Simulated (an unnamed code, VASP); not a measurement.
## As3Ru: VASP beside the unnamed code

File INCAR:

```
SYSTEM = As3Ru
PREC = Accurate
ENCUT = 600
EDIFF = 1E-6
ISMEAR = 0
SIGMA = 0.1
LREAL = .False.
LASPH = .True.
NELM = 100
ALGO = Fast
ISIF = 3
LWAVE = .False.
LCHARG = .False.
GGA = PE
IBRION = 2
NSW = 90
EDIFFG = -0.04
```

KPOINTS

```
Automatic mesh
0
Gamma
  4 4 4
  0 0 0
```

POSCAR

```
As3Ru
1.0
    0.0000000000      3.5047650480      3.5047650480
    3.5047650480      0.0000000000      3.5047650480
    3.5047650480      3.5047650480      0.0000000000
As Ru
3 1
Direct
    0.5000000000      0.5000000000      0.5000000000
    0.2500000000      0.2500000000      0.2500000000
    0.7500000000      0.7500000000      0.7500000000
    0.0000000000      0.0000000000      0.0000000000
```

Input for the unnamed code:

```yaml
crystal:
  lattice:
    - [0.0, 3.504765048, 3.504765048]
    - [3.504765048, 0.0, 3.504765048]
    - [3.504765048, 3.504765048, 0.0]
  atoms:
    - { symbol: As, position: [0.5, 0.5, 0.5] }
    - { symbol: As, position: [0.25, 0.25, 0.25] }
    - { symbol: As, position: [0.75, 0.75, 0.75] }
    - { symbol: Ru, position: [0.0, 0.0, 0.0] }
basis:
  ecutwfc: 420
kpoints:
  mp_grid: { grid: [4, 4, 4] }
hamiltonian:
  xc: pbe
scf:
  occupations: { method: gaussian, width: 0.1 }
  lower_state_search: "off"
output:
  forces: true
  stress: true
  eigenvalues: true
relax:
  adjacent_minimum: "off"
  f_tol: 0.04
  max_steps: 70
  cell: { stress_tol: 0.4 }
```

Alike in both runs: task relaxation of cell and atoms; functional PBE; k mesh 4 × 4 × 4; occupations gaussian, width 0.1 eV; no spin polarisation.

|  | VASP | unnamed code |
| --- | --- | --- |
| version | VASP 6.6.1 | unnamed code |
| potentials or method | VASP PAW PBE potentials, release 64 (As, Ru_pv) | scalar-relativistic, plane waves, PAW |
| plane-wave cutoff (eV) | 600 | 420 |
| valence electrons in the cell | 29 | 61 |

|  | VASP | unnamed code | unnamed code less VASP |
| --- | --- | --- | --- |
| gap on the k mesh at the Fermi level, each at its own relaxed structure (eV) | none | none | - |
| relaxed volume (Å³/atom) | 16.53 | 16.48 | -0.056 |
| relaxed cell length with the largest relative difference (Å) | 4.539 | 4.534 | -0.0051 |
| energy change over the relaxation (meV/atom) | -374 | -376 | -1.5 |

A gap of «none» marks a metal or a gap that the smearing closes. The two sets of potentials don't hold the same shells in valence.

Caveats: the k mesh is coarse (spacing up to 0.39 Å⁻¹), so the values aren't converged; the volume moved by over 15 %.
